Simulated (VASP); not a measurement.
# GaP in VASP: further runs

GaP is run at these levels: r2SCAN, PBEsol; tasks: single point.

All numbers are computed with VASP 6.6.1; they aren't measurements. Logs are shortened: lines on timing, memory, paths and dates and some standing lists are left out, and cuts for length are marked.

**1. The cell of the first run**

The typed cell holds 4 atoms: a = 3.846 Å, b = 5.438 Å, c = 3.847 Å, α = 90.00°, β = 90.00°, γ = 90.00°.

**2. Single point, r2SCAN**

POSCAR

```
GaP
1.0
    2.7192440000     -2.7192440000      0.0000000000
    0.0000000000      0.0000000000      5.4384880000
   -2.7201540000     -2.7201540000      0.0000000000
Ga P
2 2
Direct
    0.0000000000      0.0000320000      0.0000000000
    0.5000000000      0.5000320000      0.5000000000
    0.0000000000      0.2499680000      0.5000000000
    0.5000000000      0.7499680000      0.0000000000
```

INCAR.step1

```
SYSTEM = GaP
  PREC = Accurate
  ENCUT = 440
  ISMEAR = -1
  SIGMA = 0.05
  LREAL = .False.
  LASPH = .True.
  NELM = 120
  NBANDS = 26
  GGA = PE
  ALGO = Normal
  EDIFF = 1E-5
  LWAVE = .True.
  LCHARG = .False.
  GGA_COMPAT = .False.
```

INCAR.step2

```
SYSTEM = GaP
  PREC = Accurate
  ENCUT = 440
  EDIFF = 1E-6
  ISMEAR = -1
  SIGMA = 0.05
  LREAL = .False.
  LASPH = .True.
  NELM = 120
  ALGO = Normal
  ISIF = 2
  LWAVE = .False.
  LCHARG = .False.
  METAGGA = R2SCAN
  LMIXTAU = .True.
  NBANDS = 26
  ISTART = 1
  GGA_COMPAT = .False.
```

KPOINTS

```
regular mesh
0
Gamma
  4 3 4
  0 0 0
```

Potentials or basis: VASP PAW PBE potentials, release 64 (Ga_d, P).

Started as:

```sh
$ cat potpaw_PBE.64/Ga_d/POTCAR potpaw_PBE.64/P/POTCAR > POTCAR
$ cp INCAR.step1 INCAR
$ mpirun -np 1 vasp_std > vasp.out
$ cp INCAR.step2 INCAR
$ mpirun -np 1 vasp_std > vasp.out
```

OUTCAR:

```text
SYSTEM = GaP
   PREC = Accurate
   ENCUT = 440
   EDIFF = 1E-6
   ISMEAR = -1
   LREAL = .False.
   LASPH = .True.
   NELM = 120
   ISIF = 2
   METAGGA = R2SCAN
   ISTART = 1

 ion  position               nearest neighbor table
   1  0.000  0.000  0.000-   4 2.36   4 2.36   3 2.36   3 2.36
   2  0.500  0.500  0.500-   3 2.36   3 2.36   4 2.36   4 2.36
   3  0.000  0.250  0.500-   2 2.36   2 2.36   1 2.36   1 2.36
   4  0.500  0.750  0.000-   1 2.36   1 2.36   2 2.36   2 2.36

  LATTYP: Found a simple orthorhombic cell.
 ALAT       =     3.8455917442
 B/A-ratio  =     1.0003346518
 C/A-ratio  =     1.4142135624

  Lattice vectors:

 A1 = (  -2.7192440000,   2.7192440000,   0.0000000000)
 A2 = (  -2.7201540000,  -2.7201540000,   0.0000000000)
 A3 = (   0.0000000000,   0.0000000000,   5.4384880000)

Analysis of symmetry for initial positions (statically):
=====================================================================
 Subroutine PRICEL returns following result:

  LATTYP: Found a body centered orthorhombic cell.
 ALAT       =     3.8455917442
 B/A-ratio  =     1.0003346518
 C/A-ratio  =     1.4142135624

  Lattice vectors:

 A1 = (  -0.0004550000,  -2.7196990000,   2.7192440000)
 A2 = (   0.0004550000,   2.7196990000,   2.7192440000)
 A3 = (  -2.7196990000,  -0.0004550000,  -2.7192440000)

   2 primitive cells build up your supercell.

 Routine SETGRP: Setting up the symmetry group for a
 simple orthorhombic supercell.

 Subroutine GETGRP returns: Found  4 space group operations
 (whereof  4 operations were pure point group operations)
 out of a pool of  8 trial point group operations.

The static configuration has the point symmetry C_2v.

Analysis of symmetry for dynamics (positions and initial velocities):
=====================================================================
 Subroutine PRICEL returns following result:

  LATTYP: Found a body centered orthorhombic cell.
 ALAT       =     3.8455917442
 B/A-ratio  =     1.0003346518
 C/A-ratio  =     1.4142135624

  Lattice vectors:

 A1 = (  -0.0004550000,  -2.7196990000,   2.7192440000)
 A2 = (   0.0004550000,   2.7196990000,   2.7192440000)
 A3 = (  -2.7196990000,  -0.0004550000,  -2.7192440000)

   2 primitive cells build up your supercell.

 Routine SETGRP: Setting up the symmetry group for a
 simple orthorhombic supercell.

 Subroutine GETGRP returns: Found  4 space group operations
 (whereof  4 operations were pure point group operations)
 out of a pool of  8 trial point group operations.

The dynamic configuration has the point symmetry C_2v.

 Subroutine INISYM returns: Found  4 space group operations
 (whereof  4 operations are pure point group operations),
 and found     2 'primitive' translations

----------------------------------------------------------------------------------------

                                     Primitive cell

  volume of cell :      40.2272

  direct lattice vectors                    reciprocal lattice vectors
    -0.000455000 -2.719699000  2.719244000    -0.183813122 -0.183813122  0.183874636
     0.000455000  2.719699000  2.719244000    -0.183874636  0.183874636  0.183874636
    -2.719699000 -0.000455000 -2.719244000    -0.367687758  0.000061513  0.000000000

  length of vectors
     3.845913518  3.845913518  3.845913518     0.318409186  0.318480211  0.367687763

  position of ions in fractional coordinates (direct lattice)
     0.000032000  0.000032000  0.000000000
     0.749968000  0.249968000  0.500000000

  ion indices of the primitive-cell ions
   primitive index   ion index
                 1           1
                 2           3

----------------------------------------------------------------------------------------

 KPOINTS: regular mesh

Automatic generation of k-mesh.
 Grid dimensions read from file:
 generate k-points for:    4    3    4

 Generating k-lattice:

  Cartesian coordinates                     Fractional coordinates (reciprocal lattice)
     0.045968659 -0.045968659  0.000000000     0.250000000  0.000000000  0.000000000
     0.000000000  0.000000000  0.061291545     0.000000000  0.333333333  0.000000000
    -0.045953281 -0.045953281  0.000000000     0.000000000  0.000000000  0.250000000

  Length of vectors
     0.065009501  0.061291545  0.064987753

  Shift w.r.t. Gamma in fractional coordinates (k-lattice)
     0.000000000  0.000000000  0.000000000

 Subroutine IBZKPT returns following result:
 ===========================================

 Found     18 irreducible k-points:

 Following reciprocal coordinates:
            Coordinates               Weight
  0.000000  0.000000  0.000000      1.000000
  0.250000  0.000000  0.000000      2.000000
  0.500000  0.000000  0.000000      1.000000
  0.000000  0.333333  0.000000      2.000000
  0.250000  0.333333  0.000000      4.000000
  0.500000  0.333333  0.000000      2.000000
[... 10 lines left out ...]
  0.250000  0.333333  0.500000      4.000000
  0.500000  0.333333  0.500000      2.000000
   k-points           NKPTS =     18   k-points in BZ     NKDIM =     18   number of bands    NBANDS=     26
   number of dos      NEDOS =    301   number of ions     NIONS =      4
   total plane-waves  NPLWV =  31360
   dimension x,y,z NGX =    28 NGY =   40 NGZ =   28
   dimension x,y,z NGXF=    56 NGYF=   80 NGZF=   56
   ions per type =               2   2
   NGX,Y,Z   is equivalent  to a cutoff of  12.10, 12.23, 12.10 a.u.
   NGXF,Y,Z  is equivalent  to a cutoff of  24.21, 24.45, 24.20 a.u.
 SYSTEM =  GaP
   PREC   = accura    normal or accurate (medium, high low for compatibility)
   ISTART =      1    job   : 0-new  1-cont  2-samecut
   ICHARG =      0    charge: 1-file 2-atom 10-const
   ISPIN  =      1    spin polarized calculation?
   LNONCOLLINEAR =      F non collinear calculations
   LSORBIT =      F    spin-orbit coupling
   LASPH  =      T    aspherical Exc in radial PAW
   ENCUT  =  440.0 eV  32.34 Ry    5.69 a.u.   6.58  9.30  6.58*2*pi/ulx,y,z
   NELM   =    120;   NELMIN=  2; NELMDL=  0     # of ELM steps
   EDIFF  = 0.1E-05   stopping-criterion for ELM
   LREAL  =      F    real-space projection
   EDIFFG = 0.1E-04   stopping-criterion for IOM
   NSW    =      0    number of steps for IOM
   IBRION =     -1    ionic relax: 0-MD 1-quasi-New 2-CG
   NFREE  =      0    steps in history (QN), initial steepest desc. (CG)
   ISIF   =      2    stress and relaxation
   ISYM   =      2    0-nonsym 1-usesym 2-fastsym
   POTIM  = 0.5000    time-step for ionic-motion
   TEBEG  =    0.0;   TEEND  =   0.0 temperature during run
   PSTRESS=    0.0 pullay stress
   NELECT =      36.0000    total number of electrons
   NUPDOWN=      -1.0000    fix difference up-down
   EMIN   =  10.00;   EMAX   =-10.00  energy-range for DOS
   EFERMI =   0.00;   METHOD = LEGACY
   ISMEAR =    -1;   SIGMA  =   0.05  broadening in eV -4-tet -1-fermi 0-gaus
   EFERMI_NEDOS =   21; number of points for ismear=-14 and -15
   IALGO  =     38    algorithm
   IMIX   =      4    mixing-type and parameters
     AMIX     =   0.40;   BMIX     =  1.00
     AMIX_MAG =   1.60;   BMIX_MAG =  1.00
  volume/ion in A,a.u.               =      20.11       135.73
  Fermi-wavevector in a.u.,A,eV,Ry     =   1.252158  2.366235 21.332562  1.567899
  Thomas-Fermi vector in A             =   2.386071
   LORBIT       =      0    0 simple, 1 ext, 2 COOP (PROOUT), +10 PAW based schemes
   METAGGA = R2SCAN    functional components
   LHFCALC =     F    Hartree Fock is set to
   AEXX    =    0.0000 exact exchange contribution
   IVDW    =     0    specifies the selected vdW correction
   LEPSILON=     F    determine dielectric tensor
   LRPA    =     F    only Hartree local field effects (RPA)
 non-spin polarized calculation
  energy-cutoff  :      440.00
  volume of cell :       80.45
 maximum number of plane-waves:      1715
 NGX is ok and might be reduce to    28
   NGX = 13   NGY = 19   NGZ = 13

 number of electron      36.0000037 magnetization

 Free energy of the ion-electron system (eV)
  ---------------------------------------------------
  ext. energy  EPLUGINS =         0.00000000
  ---------------------------------------------------
  free energy    TOTEN  =       -42.83549573 eV

  energy without entropy =      -42.83549573  energy(sigma->0) =      -42.83549573

 E-fermi :   5.4823     XC(G=0): -10.5748

 val. band max:        4.5402247646   @ k =   0.0000   0.0000   0.0000
 cond. band min:       6.4289056752   @ k =   0.5000   0.0000   0.5000
 fundamental gap:      1.8886809107
 Fermi energy:         5.4822784795

 k-point     1 :       0.0000    0.0000    0.0000
  band No.  band energies     occupation
      1     -10.6045      2.00000
      2     -10.4758      2.00000
      3     -10.4758      2.00000
      4     -10.4716      2.00000
      5     -10.4042      2.00000
      6     -10.4042      2.00000
[... 18 lines left out ...]
     25      14.0199      0.00000
     26      14.8095      0.00000

 k-point     2 :       0.2500    0.0000    0.0000
  band No.  band energies     occupation
      1     -10.5890      2.00000
      2     -10.5150      2.00000
      3     -10.4647      2.00000
      4     -10.4561      2.00000
      5     -10.4236      2.00000
      6     -10.4140      2.00000
[... 18 lines left out ...]
     25      13.1849      0.00000
     26      13.3522      0.00000

 k-point     3 :       0.5000    0.0000    0.0000
  band No.  band energies     occupation
      1     -10.5634      2.00000
      2     -10.5634      2.00000
      3     -10.4402      2.00000
      4     -10.4402      2.00000
      5     -10.4389      2.00000
      6     -10.4389      2.00000
[... 18 lines left out ...]
     25      11.3260      0.00000
     26      11.3260      0.00000

 k-point     4 :       0.0000    0.3333    0.0000
  band No.  band energies     occupation
      1     -10.5785      2.00000
      2     -10.5147      2.00000
      3     -10.4586      2.00000
      4     -10.4586      2.00000
      5     -10.4228      2.00000
      6     -10.4228      2.00000
[... 18 lines left out ...]
     25      12.6237      0.00000
     26      13.3218      0.00000

 k-point     5 :       0.2500    0.3333    0.0000
  band No.  band energies     occupation
      1     -10.5728      2.00000
      2     -10.5349      2.00000
      3     -10.4553      2.00000
      4     -10.4550      2.00000
      5     -10.4364      2.00000
      6     -10.4306      2.00000
[... 18 lines left out ...]
     25      11.5445      0.00000
     26      11.7901      0.00000

 k-point     6 :       0.5000    0.3333    0.0000
  band No.  band energies     occupation
      1     -10.5676      2.00000
      2     -10.5676      2.00000
      3     -10.4455      2.00000
      4     -10.4455      2.00000
      5     -10.4443      2.00000
      6     -10.4443      2.00000
[... 253 lines left out ...]
 k-point    15 :       0.5000    0.0000    0.5000
  band No.  band energies     occupation
      1     -10.6085      2.00000
      2     -10.6085      2.00000
      3     -10.4042      2.00000
      4     -10.4042      2.00000
      5     -10.3999      2.00000
      6     -10.3999      2.00000
[... 18 lines left out ...]
     25      15.9392      0.00000
     26      15.9392      0.00000

 k-point    16 :       0.0000    0.3333    0.5000
  band No.  band energies     occupation
      1     -10.5675      2.00000
      2     -10.5675      2.00000
      3     -10.4455      2.00000
      4     -10.4455      2.00000
      5     -10.4443      2.00000
      6     -10.4443      2.00000
[... 18 lines left out ...]
     25      13.4808      0.00000
     26      13.4808      0.00000

 k-point    17 :       0.2500    0.3333    0.5000
  band No.  band energies     occupation
      1     -10.5800      2.00000
      2     -10.5800      2.00000
      3     -10.4354      2.00000
      4     -10.4354      2.00000
      5     -10.4235      2.00000
      6     -10.4235      2.00000
[... 18 lines left out ...]
     25      12.0912      0.00000
     26      12.0912      0.00000

 k-point    18 :       0.5000    0.3333    0.5000
  band No.  band energies     occupation
      1     -10.5946      2.00000
      2     -10.5946      2.00000
      3     -10.4246      2.00000
      4     -10.4246      2.00000
      5     -10.4046      2.00000
      6     -10.4046      2.00000
[... 18 lines left out ...]
     25      12.6711      0.00000
     26      12.6711      0.00000

------------------------ aborting loop because EDIFF is reached ----------------------------------------

  FORCE on cell =-STRESS in cart. coord.  units (eV):
  Direction    XX          YY          ZZ          XY          YZ          ZX
  --------------------------------------------------------------------------------------
  -------------------------------------------------------------------------------------
  Total        0.4840176      0.4840176      0.0058628     -0.0110289      0.0000000      0.0000000
  in kB        9.6387753      9.6387753      0.1167518     -0.2196310      0.0000000      0.0000000
  external PRESSURE =       6.4647675 kB  Pullay stress =       0.0000000 kB

 VOLUME and BASIS-vectors are now :
 -----------------------------------------------------------------------------
  energy-cutoff  :      440.00
  volume of cell :       80.45
      direct lattice vectors                 reciprocal lattice vectors
     2.719244000 -2.719244000  0.000000000     0.183874636 -0.183874636  0.000000000
     0.000000000  0.000000000  5.438488000     0.000000000  0.000000000  0.183874636
    -2.720154000 -2.720154000  0.000000000    -0.183813122 -0.183813122  0.000000000

 POSITION                                       TOTAL-FORCE (eV/Angst)
 -----------------------------------------------------------------------------------
      0.00000      0.00000      0.00017        -0.000000      0.000000     -0.000778
     -0.00045     -2.71970      2.71942         0.000000     -0.000000     -0.000778
     -1.36008     -1.36008      1.35945        -0.000000      0.000000      0.000778
      1.35962     -1.35962      4.07869        -0.000000      0.000000      0.000778
 -----------------------------------------------------------------------------------
    total drift:                               -0.000000     -0.000000      0.001041

  FREE ENERGIE OF THE ION-ELECTRON SYSTEM (eV)
  ---------------------------------------------------
  free  energy   TOTEN  =       -42.8354957303 eV

  energy  without entropy=      -42.8354957287  energy(sigma->0) =      -42.83549573
```

Run time: 44 s. Hardware: 1 thread of Intel Xeon 6975P-C (Granite Rapids), shared host; peak memory 0.18 GiB.

Results:

- Free energy: -42.8355 eV
- Pressure: 0.6 GPa
- Band gap on the k mesh: 1.89 eV

Stress tensor (GPa, compression positive):
```
 0.96 -0.02  0.00
-0.02  0.96  0.00
 0.00  0.00  0.01
```

Levels at points of the mesh, in eV from the valence-band top:
| k point | band 15 | band 16 | band 17 | band 18 | band 19 | band 20 | band 21 | band 22 |
| --- | --- | --- | --- | --- | --- | --- | --- | --- |
| (0.00, 0.00, 0.00) | -2.83 | 0.00 | 0.00 | 0.00 | 1.89 | 2.09 | 2.40 | 4.17 |
| (0.50, 0.00, 0.00) | -3.54 | -3.54 | -1.27 | -1.27 | 3.53 | 3.53 | 6.16 | 6.16 |
| (0.00, 0.00, 0.50) | -3.54 | -3.54 | -1.27 | -1.27 | 3.54 | 3.54 | 6.16 | 6.16 |
| (0.50, 0.00, 0.50) | -2.83 | -2.83 | -2.82 | -2.82 | 1.89 | 1.89 | 2.09 | 2.09 |

Caveat: the PAW data sets were made with another functional, which shifts forces and pressure a little. A k mesh can miss the band edges.

**3. Single point, PBEsol**

INCAR

```
  PREC = Accurate
  ENCUT = 400
  EDIFF = 1E-6
  ISMEAR = -1
  SIGMA = 0.05
  LREAL = False
  LASPH = True
  NELM = 120
  ALGO = Normal
  ISIF = 2
  LWAVE = False
  LCHARG = False
  GGA = PS
  NBANDS = 26
  GGA_COMPAT = False
```

KPOINTS

```
Automatic mesh
0
Gamma
  6 4 6
```

POSCAR

```
GaP
1.0
    2.7192440000     -2.7192440000      0.0000000000
    0.0000000000      0.0000000000      5.4384880000
   -2.7192440000     -2.7192440000      0.0000000000
Ga P
2 2
Direct
    0.0000000000      0.0000000000      0.0000000000
    0.5000000000      0.5000000000      0.5000000000
    0.0000000000      0.2500000000      0.5000000000
    0.5000000000      0.7500000000      0.0000000000
```

Potentials or basis: VASP PAW PBE potentials, release 64 (Ga_d, P).

Started as:

```sh
$ cat potpaw_PBE.64/Ga_d/POTCAR potpaw_PBE.64/P/POTCAR > POTCAR
$ mpirun -np 1 vasp_std > vasp.out
```

Run time: 18 s. Hardware: 1 thread of Intel Xeon 6975P-C (Granite Rapids), shared host; peak memory 0.18 GiB.

It converged, with:

- Free energy: -19.8330 eV
- Pressure: -0.3 GPa
- Band gap on the k mesh: 1.50 eV

Levels at points of the mesh, in eV from the valence-band top:
```csv
k point,band 16,band 17,band 18,band 19,band 20,band 21
"(0.00, 0.00, 0.00)",0.00,0.00,0.00,1.50,1.71,1.80
"(0.50, 0.00, 0.00)",-3.48,-1.23,-1.23,3.10,3.10,5.64
"(0.00, 0.50, 0.00)",-1.72,-1.72,-1.72,2.07,2.07,3.64
"(0.50, 0.50, 0.00)",-1.14,-1.14,-1.14,1.60,1.60,4.65
"(0.50, 0.00, 0.50)",-2.74,-2.74,-2.74,1.50,1.50,1.71
"(0.50, 0.50, 0.50)",-3.66,-3.51,-3.51,4.61,4.61,4.86
```

Caveat: the PAW data sets were made with another functional, which shifts forces and pressure a little.

(Continued in part 2 of 2.)
